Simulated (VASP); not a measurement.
VASP runs on CaF₂ (fluorite) share one base input (PBE GGA, plane waves, VASP's PBE PAW potentials (set 64)) and change the settings named in each case.

**KPOINTS**
```
kpoints
0
gamma
6 6 6
```

**INCAR**
```
ALGO = Normal
EDIFF = 1E-6
ENCUT = 520
GGA = PE
ISIF = 2
ISMEAR = 0
LASPH = T
LCHARG = F
LREAL = F
LWAVE = F
NELM = 100
PREC = Accurate
SIGMA = 0.05
SYSTEM = CaF2
```

File POSCAR:
```
CaF2
1
    0.0000000000     2.7330050000     2.6948020000
    2.7972450000     0.0000000000     2.6948020000
    2.7972450000     2.7330050000     0.0000000000
Ca F
1 2
Direct
  0.0000000000   0.0000000000   0.0000000000
  0.2500000000   0.2500000000   0.2500000000
  0.7421190000   0.7578810000   0.7578810000
```

POTCAR, in this order: Ca_sv F (PBE.64 set). Program: vasp_std.

| change | E(σ→0) (eV/atom) | largest force (eV/Å) | plane waves |
|---|---|---|---|
| base run | -5.7737 | 0.184 | 1130 |
| PREC = Low | ? | ? | 1130 |
| PREC = Normal | -5.7737 | 0.184 | 1130 |
| PREC = Single | -5.7745 | 0.191 | 1130 |
| ADDGRID = .TRUE. | -5.7737 | 0.184 | 1130 |
| LASPH = .FALSE. | -5.7737 | 0.184 | 1130 |
| LREAL = Auto | -5.7742 | 0.184 | 1130 |

Fill in the missing entries.

- PREC = Low, E(σ→0) (eV/atom): -5.7772
- PREC = Low, largest force (eV/Å): 0.196

Left out are runs that ran out of time, are held back, or changed the cell or the kind of run, fixed moments of cells without a moment, rows past the twelfth, gaps on odd meshes, pressures of charged cells and columns that move by less than the noise.

The compound is CaF2 in the fluorite structure. The cell was not relaxed at this level, it is distorted from the ideal structure.
